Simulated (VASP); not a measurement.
# LaP in VASP: further runs

The runs below take LaP through single point, with PBEsol.

Everything below comes from runs of VASP 6.6.1. Logs are shortened: lines on timing, memory, paths and dates and some standing lists are left out, and cuts for length are marked.

### 1 The cell of the first run

The structure is tetragonal, space group P4/nmm (No. 129). The conventional cell has a = 5.103 Å, b = 5.103 Å, c = 3.522 Å, α = 90.00°, β = 90.00°, γ = 90.00°. La (site symmetry 4mm) has 8 P at 2.88 to 3.36 Å and 6 La at 3.52 to 3.71 Å within 3.8 Å. Within 3.8 Å of P (site symmetry -4m2) lie 8 La at 2.88 to 3.36 Å and 6 P at 3.52 to 3.61 Å.

### 2 Single point, PBEsol (22.93 Å³/atom)

The input, INCAR:

```
SYSTEM = LaP
PREC = Accurate
ENCUT = 520
EDIFF = 1E-6
ISMEAR = 0
SIGMA = 0.05
LREAL = .FALSE.
LASPH = .TRUE.
NELM = 100
ALGO = Normal
ISIF = 2
LWAVE = .FALSE.
LCHARG = .FALSE.
GGA = PS
NBANDS = 24
```

The input, KPOINTS:

```
Automatic mesh
0
G
  6 6 8
  0 0 0
```

The input, POSCAR:

```
LaP
1.0
    5.1026509376      0.0000000000      0.0000000000
    0.0000000000      5.1026509376      0.0000000000
    0.0000000000      0.0000000000      3.5224107477
La P
2 2
Direct
    0.5000000000      0.0000000000      0.3781013904
    0.0000000000      0.5000000000      0.6218986096
    0.0000000000      0.0000000000      0.0000000000
    0.5000000000      0.5000000000      0.0000000000
```

Potentials or basis: VASP PAW PBE potentials, release 64 (La, P).

Command:

```
cat potpaw_PBE.64/La/POTCAR potpaw_PBE.64/P/POTCAR > POTCAR
mpirun -np 1 vasp_std > vasp.out
```

OUTCAR:

```text
SYSTEM = LaP
   PREC = Accurate
   ENCUT = 520
   EDIFF = 1E-6
   ISMEAR = 0
   LREAL = .FALSE.
   LASPH = .TRUE.
   NELM = 100
   ISIF = 2
   GGA = PS

 ion  position               nearest neighbor table
   1  0.500  0.000  0.378-   3 2.88   4 2.88   4 2.88   3 2.88
   2  0.000  0.500  0.622-   3 2.88   4 2.88   3 2.88   4 2.88
   3  0.000  0.000  0.000-   1 2.88   2 2.88   2 2.88   1 2.88
   4  0.500  0.500  0.000-   1 2.88   2 2.88   1 2.88   2 2.88

  LATTYP: Found a simple tetragonal cell.
 ALAT       =     5.1026509376
 C/A-ratio  =     0.6903099567

  Lattice vectors:

 A1 = (   5.1026509376,   0.0000000000,   0.0000000000)
 A2 = (   0.0000000000,   5.1026509376,   0.0000000000)
 A3 = (   0.0000000000,   0.0000000000,   3.5224107477)

Analysis of symmetry for initial positions (statically):
=====================================================================
 Subroutine PRICEL returns:
 Original cell was already a primitive cell.

 Routine SETGRP: Setting up the symmetry group for a
 simple tetragonal supercell.

 Subroutine GETGRP returns: Found 16 space group operations
 (whereof  8 operations were pure point group operations)
 out of a pool of 16 trial point group operations.

The static configuration has the point symmetry D_2d.
 The point group associated with its full space group is D_4h.

Analysis of symmetry for dynamics (positions and initial velocities):
=====================================================================
 Subroutine PRICEL returns:
 Original cell was already a primitive cell.

 Routine SETGRP: Setting up the symmetry group for a
 simple tetragonal supercell.

 Subroutine GETGRP returns: Found 16 space group operations
 (whereof  8 operations were pure point group operations)
 out of a pool of 16 trial point group operations.

The dynamic configuration has the point symmetry D_2d.
 The point group associated with its full space group is D_4h.

 Subroutine INISYM returns: Found 16 space group operations
 (whereof  8 operations are pure point group operations),
 and found     1 'primitive' translations

----------------------------------------------------------------------------------------

[... 92 lines left out ...]
   LSORBIT =      F    spin-orbit coupling
   LASPH  =      T    aspherical Exc in radial PAW
   ENCUT  =  520.0 eV  38.22 Ry    6.18 a.u.   9.49  9.49  6.55*2*pi/ulx,y,z
   NELM   =    100;   NELMIN=  2; NELMDL= -5     # of ELM steps
   EDIFF  = 0.1E-05   stopping-criterion for ELM
   LREAL  =      F    real-space projection
   EDIFFG = 0.1E-04   stopping-criterion for IOM
   NSW    =      0    number of steps for IOM
   IBRION =     -1    ionic relax: 0-MD 1-quasi-New 2-CG
   NFREE  =      0    steps in history (QN), initial steepest desc. (CG)
   ISIF   =      2    stress and relaxation
   ISYM   =      2    0-nonsym 1-usesym 2-fastsym
   POTIM  = 0.5000    time-step for ionic-motion
   TEBEG  =    0.0;   TEEND  =   0.0 temperature during run
   PSTRESS=    0.0 pullay stress
   NELECT =      32.0000    total number of electrons
   NUPDOWN=      -1.0000    fix difference up-down
   EMIN   =  10.00;   EMAX   =-10.00  energy-range for DOS
   EFERMI =   0.00;   METHOD = LEGACY
   ISMEAR =     0;   SIGMA  =   0.05  broadening in eV -4-tet -1-fermi 0-gaus
   EFERMI_NEDOS =   21; number of points for ismear=-14 and -15
   IALGO  =     38    algorithm
   IMIX   =      4    mixing-type and parameters
     AMIX     =   0.40;   BMIX     =  1.00
     AMIX_MAG =   1.60;   BMIX_MAG =  1.00
  volume/ion in A,a.u.               =      22.93       154.73
  Fermi-wavevector in a.u.,A,eV,Ry     =   1.152518  2.177943 18.072577  1.328297
  Thomas-Fermi vector in A             =   2.289168
   LORBIT       =      0    0 simple, 1 ext, 2 COOP (PROOUT), +10 PAW based schemes
   GGA     = PS    functional components
   LHFCALC =     F    Hartree Fock is set to
   AEXX    =    0.0000 exact exchange contribution
   IVDW    =     0    specifies the selected vdW correction
   LEPSILON=     F    determine dielectric tensor
   LRPA    =     F    only Hartree local field effects (RPA)
 non-spin polarized calculation
 Gauss-broadening in eV      SIGMA  =   0.05
  energy-cutoff  :      520.00
  volume of cell :       91.71
 maximum number of plane-waves:      2493
 NGX is ok and might be reduce to    40
   NGX = 19   NGY = 19   NGZ = 13

 number of electron      31.9999997 magnetization

 Free energy of the ion-electron system (eV)
  ---------------------------------------------------
  ext. energy  EPLUGINS =         0.00000000
  ---------------------------------------------------
  free energy    TOTEN  =       -27.38891075 eV

  energy without entropy =      -27.38744917  energy(sigma->0) =      -27.38817996

 E-fermi :   8.9887     XC(G=0): -10.6978

 val. band max:        8.9634558390   @ k =   0.1667   0.0000   0.0000
 cond. band min:       9.0013212547   @ k =   0.3333   0.3333   0.0000
 fundamental gap:      0.0378654157
 Fermi energy:         8.9886696091

 k-point     1 :       0.0000    0.0000    0.0000
  band No.  band energies     occupation
      1     -23.3206      2.00000
      2     -23.1388      2.00000
      3      -7.5661      2.00000
      4      -7.5661      2.00000
      5      -6.7353      2.00000
      6      -6.7353      2.00000
[... 637 lines left out ...]
     23      11.6455      0.00000
     24      11.6455      0.00000

 [... further k-points ...]

------------------------ aborting loop because EDIFF is reached ----------------------------------------

  FORCE on cell =-STRESS in cart. coord.  units (eV):
  Direction    XX          YY          ZZ          XY          YZ          ZX
  --------------------------------------------------------------------------------------
  -------------------------------------------------------------------------------------
  Total        1.5094071      1.5094071      1.4884578      0.0000000      0.0000000      0.0000000
  in kB       26.3684901     26.3684901     26.0025165      0.0000000      0.0000000      0.0000000
  external PRESSURE =      26.2464989 kB  Pullay stress =       0.0000000 kB

 VOLUME and BASIS-vectors are now :
 -----------------------------------------------------------------------------
  energy-cutoff  :      520.00
  volume of cell :       91.71
      direct lattice vectors                 reciprocal lattice vectors
     5.102650938  0.000000000  0.000000000     0.195976564  0.000000000  0.000000000
     0.000000000  5.102650938  0.000000000     0.000000000  0.195976564  0.000000000
     0.000000000  0.000000000  3.522410748     0.000000000  0.000000000  0.283896476

 POSITION                                       TOTAL-FORCE (eV/Angst)
 -----------------------------------------------------------------------------------
      2.55133      0.00000      1.33183        -0.000000      0.000000     -0.001032
      0.00000      2.55133      2.19058         0.000000      0.000000      0.001032
      0.00000      0.00000      0.00000         0.000000     -0.000000     -0.000000
      2.55133      2.55133      0.00000         0.000000      0.000000     -0.000000
 -----------------------------------------------------------------------------------
    total drift:                                0.000000      0.000000      0.000000

  FREE ENERGIE OF THE ION-ELECTRON SYSTEM (eV)
  ---------------------------------------------------
  free  energy   TOTEN  =       -27.3889107465 eV

  energy  without entropy=      -27.3874491718  energy(sigma->0) =      -27.38817996
```

stdout:

```text
POSCAR found type information on POSCAR LaP
 POSCAR found :  2 types and       4 ions
 scaLAPACK will be used
 -----------------------------------------------------------------------------
|                                                                             |
|                                                                             |
|     You enforced a specific xc type in the INCAR file but a different       |
|     I HOPE YOU KNOW WHAT YOU ARE DOING!                                     |
|                                                                             |
 -----------------------------------------------------------------------------

 LDA part: xc-table for (Slater+PW92), standard interpolation
 POSCAR, INCAR and KPOINTS ok, starting setup
 FFT: planning ... GRIDC
 FFT: planning ... GRID_SOFT
 FFT: planning ... GRID
 WAVECAR not read
 entering main loop
```

Wall time 2.7 min (1 thread of Oxide Virtual Turin-like, shared host); peak memory 0.24 GiB.

What came out:

```yaml
Free_energy: -27.3889 eV
Pressure: 2.6 GPa
Band_gap_on_the_k_mesh: zero (bands 16 and 17 overlap by 0.34 eV)
```

Caveat: semilocal functionals underestimate gaps, and a narrow one can read as zero; the PAW data sets were made with another functional, which shifts forces and pressure a little; spin-orbit coupling is left out, which moves the levels of the heavy elements.

(Part 1 of 2 ends here.)

The gap in the log of VASP goes by the Fermi energy; the results here count the filled bands.